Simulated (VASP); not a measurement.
Energy against volume of NbC (rock salt). Method: PBE GGA, VASP's PBE PAW potentials (set 64) (plane waves; VASP 6.6.1). Run with 520 eV cut-off, 14×14×14 Γ-centred mesh, first-order Methfessel-Paxton smearing of 0.10 eV, potentials Nb_sv C.

```csv
V (Å³/atom),E (eV/atom)
10.921,-10.26221
11.259,-10.27256
11.597,-10.26385
11.935,-10.23885
```

Q: Fit these four points and predict the energy of the run at 10.584 Å³/atom.

A: A cubic in V^(−2/3), the third-order Birch-Murnaghan form, passes through the four points with V0 = 11.26 Å³/atom and B0 = 300 GPa, and gives -10.2296 eV/atom there. The run gave -10.2296 eV/atom, +0.1 meV/atom from the fit; all five points give B0 = 300 GPa.

The compound is NbC in the rock salt structure. It was relaxed first.
